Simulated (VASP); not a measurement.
Enthalpies of CuI started in several structure types, each of which keeps its space group, in meV/atom over the zinc blende form. All values below come from PBEsol GGA, VASP's PBE PAW potentials (set 64) (plane waves; VASP).

```json
[
 {"P (GPa)": "0", "wurtzite": "2", "zinc blende": "0", "CsCl type": "709"},
 {"P (GPa)": "5", "wurtzite": "2", "zinc blende": "0", "CsCl type": "586"},
 {"P (GPa)": "10", "wurtzite": "1", "zinc blende": "0", "CsCl type": "467"},
 {"P (GPa)": "20", "wurtzite": "-2", "zinc blende": "0", "CsCl type": "244"},
 {"P (GPa)": "30", "wurtzite": "-7", "zinc blende": "0", "CsCl type": "34"},
 {"P (GPa)": "45", "wurtzite": "-24", "zinc blende": "0", "CsCl type": "-257"}
]
```

Question: Which of these three forms has the lowest enthalpy at each pressure?

Answer: The zinc blende form is lowest at zero pressure; wurtzite takes over from zinc blende somewhere between 10 and 20 GPa, where the two differ by only 1 to 2 meV/atom; CsCl type takes over from wurtzite near 32 GPa (by linear interpolation, static lattice, among these forms alone).

Structures that changed their space group on the way, and pressures that one of them lacks, are left out. Rocksalt, the form that CuI takes under high pressure in experiment, is not among those compared, so these crossings are not CuI's real phase sequence.
